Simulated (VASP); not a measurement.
All values below come from PBE GGA + U (Dudarev), VASP's PBE PAW potentials (set 64) (plane waves; VASP).

VASP input:

**KPOINTS**
```
Automatic mesh
0
Gamma
7 7 7
0 0 0
```

**POSCAR**
```
TeW
6.0288340
  0.0000000000   0.5000000000   0.5000000000
  0.5000000000   0.0000000000   0.5000000000
  0.5000000000   0.5000000000   0.0000000000
Te W
1 1
Cart
  0.0000000000   0.0000000000   0.0000000000
  0.5000000000   0.5000000000   0.5000000000
```

### INCAR
```
SYSTEM  =  TeW
PREC  =  Accurate; ENCUT  =  400; LREAL  =  .False.
LASPH  =  .True.
EDIFF  =  1E-6; NELM  =  100; ALGO  =  Normal
LMAXMIX  =  6
ISMEAR  =  0; SIGMA  =  0.05
GGA  =  PE
LDAUL  =  -1 2
LDAUU  =  0 3.0
LDAUJ  =  0 0
LDAU  =  .True.; LDAUTYPE  =  2; LDAUPRINT  =  1
ISIF  =  2
LWAVE  =  .False.; LCHARG  =  .False.; LORBIT  =  10
```

POTCAR, in this order: Te W_sv (PBE.64 set). Program: vasp_std.

Output

**OSZICAR**
```
       N       E                     dE             d eps       ncg     rms          rms(c)
DAV:   1     0.939856377891E+02    0.93986E+02   -0.10353E+04   680   0.109E+03
DAV:   2    -0.632779646622E+01   -0.10031E+03   -0.98935E+02   656   0.270E+02
DAV:   3    -0.988550110350E+01   -0.35577E+01   -0.33146E+01   716   0.450E+01
DAV:   4    -0.994534184728E+01   -0.59841E-01   -0.59776E-01   596   0.633E+00
DAV:   5    -0.994622227788E+01   -0.88043E-03   -0.88037E-03   662   0.883E-01    0.100E+01
DAV:   6    -0.913964065963E+01    0.80658E+00   -0.49990E+00   608   0.149E+01    0.294E+00
DAV:   7    -0.910292404255E+01    0.36717E-01   -0.22327E-01   596   0.303E+00    0.169E+00
DAV:   8    -0.909668699124E+01    0.62371E-02   -0.37934E-02   670   0.115E+00    0.475E-01
DAV:   9    -0.909780133142E+01   -0.11143E-02   -0.24378E-03   708   0.272E-01    0.283E-01
DAV:  10    -0.909925045999E+01   -0.14491E-02   -0.24002E-03   662   0.282E-01    0.925E-02
DAV:  11    -0.909980110786E+01   -0.55065E-03   -0.99486E-04   602   0.127E-01    0.763E-02
DAV:  12    -0.910008520144E+01   -0.28409E-03   -0.19272E-03   662   0.165E-01    0.612E-02
DAV:  13    -0.910009125917E+01   -0.60577E-05   -0.10543E-04   632   0.558E-02    0.175E-02
DAV:  14    -0.910009335059E+01   -0.20914E-05   -0.25182E-06   562   0.108E-02    0.102E-02
DAV:  15    -0.910009417747E+01   -0.82688E-06   -0.10074E-05   604   0.171E-02    0.370E-03
DAV:  16    -0.910009420052E+01   -0.23047E-07   -0.17793E-07   280   0.337E-03
   1 F= -.91000942E+01 E0= -.90947472E+01  d E =-.106939E-01
```

**OUTCAR**
```
------------------------ aborting loop because EDIFF is reached ----------------------------------------
  FORCE on cell =-STRESS in cart. coord.  units (eV):
  Direction    XX          YY          ZZ          XY          YZ          ZX
  --------------------------------------------------------------------------------------
  Total       -4.9084559     -4.9084559     -4.9084559     -0.0000000     -0.0000000      0.0000000
  in kB     -143.5540627   -143.5540627   -143.5540627     -0.0000000     -0.0000000      0.0000000
  external PRESSURE =    -143.5540627 kB  Pullay stress =       0.0000000 kB
  volume of cell :       54.78
      direct lattice vectors                 reciprocal lattice vectors
     0.000000000  3.014417000  3.014417000    -0.165869553  0.165869553  0.165869553
     3.014417000  0.000000000  3.014417000     0.165869553 -0.165869553  0.165869553
     3.014417000  3.014417000  0.000000000     0.165869553  0.165869553 -0.165869553
 POSITION                                       TOTAL-FORCE (eV/Angst)
 -----------------------------------------------------------------------------------
      0.00000      0.00000      0.00000        -0.000000      0.000000     -0.000000
      3.01442      3.01442      3.01442         0.000000     -0.000000      0.000000
 -----------------------------------------------------------------------------------
    total drift:                                0.000000      0.000000      0.000000
  FREE ENERGIE OF THE ION-ELECTRON SYSTEM (eV)
  ---------------------------------------------------
  free  energy   TOTEN  =        -9.1000942005 eV

  energy  without entropy=       -9.0894002784  energy(sigma->0) =       -9.09474724

 total charge

# of ion       s       p       d       tot
------------------------------------------
    1        1.346   1.877   0.087   3.309
    2        2.372   6.064   3.144  11.581
--------------------------------------------------
tot          3.718   7.941   3.231  14.890
```
(Selected blocks of OUTCAR.)

OUTCAR:
```
 val. band max:        7.1467870599   @ k =  -0.4286   0.1429   0.0000

 cond. band min:       7.1596300894   @ k =  -0.4286   0.1429   0.0000


 Fermi energy:         7.1525112010

 k-point     1 :       0.0000    0.0000    0.0000
  band No.  band energies     occupation
      1     -67.9104      2.00000
      2     -32.0258      2.00000
      3     -32.0258      2.00000
      4     -32.0258      2.00000
      5      -5.7273      2.00000
      6       5.7227      2.00000
      7       5.7227      2.00000
      8       5.7227      2.00000
      9       6.0566      2.00000
     10       6.0566      2.00000
     11       6.0566      2.00000
     12       6.4133      2.00000
     13       6.4133      2.00000
     14       7.8453      0.00000

 k-point     2 :       0.1429    0.0000    0.0000
  band No.  band energies     occupation
      1     -67.9104      2.00000
      2     -32.0281      2.00000
      3     -32.0260      2.00000
      4     -32.0260      2.00000
      5      -5.5469      2.00000
      6       4.0187      2.00000
      7       4.7477      2.00000
      8       4.7477      2.00000
      9       6.2681      2.00000
     10       6.2681      2.00000
     11       6.3986      2.00000
     12       7.6095      0.00000
     13       7.6095      0.00000
     14       9.3422      0.00000

 k-point     3 :       0.2857    0.0000    0.0000
  band No.  band energies     occupation
      1     -67.9103      2.00000
      2     -32.0331      2.00000
      3     -32.0264      2.00000
      4     -32.0264      2.00000
      5      -5.0759      2.00000
      6       2.1177      2.00000
      7       3.8840      2.00000
      8       3.8840      2.00000
      9       6.6762      2.00000
     10       6.6957      2.00000
     11       6.6957      2.00000
     12       9.1924      0.00000
     13       9.1924      0.00000
     14      10.6205      0.00000

 k-point     4 :       0.4286    0.0000    0.0000
  band No.  band energies     occupation
...
```

Unless said otherwise, spin-orbit coupling is left out, though it shifts the bands of the heavy elements here.

The structure was generated: TeW was put into the rocksalt type (Fm-3m), which need not be its known phase. The cell was not relaxed at this level. The run is not spin-polarised, and magnetic states were not tried. The result is a metal: the printed band maximum and minimum are partly filled levels on either side of the Fermi energy on this mesh, not the edges of a gap. The run is one of a series of settings (LDAU = .TRUE., LDAUJ = 0 0, LDAUL = -1 2, LDAUTYPE = 2, LDAUU = 0 3.0 against the base run), some of them coarse on purpose.
